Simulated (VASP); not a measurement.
Li$_{2}$Se (antifluorite) relaxed at rising pressure, in one space group throughout; other phases were not tried. The pressures are those reached. These are LDA (Ceperley-Alder, Perdew-Zunger), VASP's LDA PAW potentials (set 64) (plane waves; VASP) values and carry that method's errors.

| P (GPa) | V (Å³/atom) | k-mesh |
|---|---|---|
| -0.08 | 16.693 | 7×7×7 |
| 4.95 | 15.013 | 7×7×7 |
| 10.02 | 13.902 | 7×7×7 |
| 20.10 | 12.443 | 7×7×7 |
| 30.08 | 11.477 | 7×7×7 |

A change of mesh leaves a small step in the series.

**Question.** Fit an equation of state and predict the volume at 44.98 GPa.

**Answer.** Least squares on the third-order Birch-Murnaghan form, P = (3B0/2)(y⁷ − y⁵)[1 + (3/4)(B′ − 4)(y² − 1)] with y = (V0/V)^(1/3), gives V0 = 16.658 Å³/atom, B0 = 39 GPa and B′ = 3.9, and so 10.466 Å³/atom. The run gave 10.464 Å³/atom, -0.0 % from the fit.

Pressures at which the relaxation failed are left out.

The compound is Li2Se in the antifluorite structure.
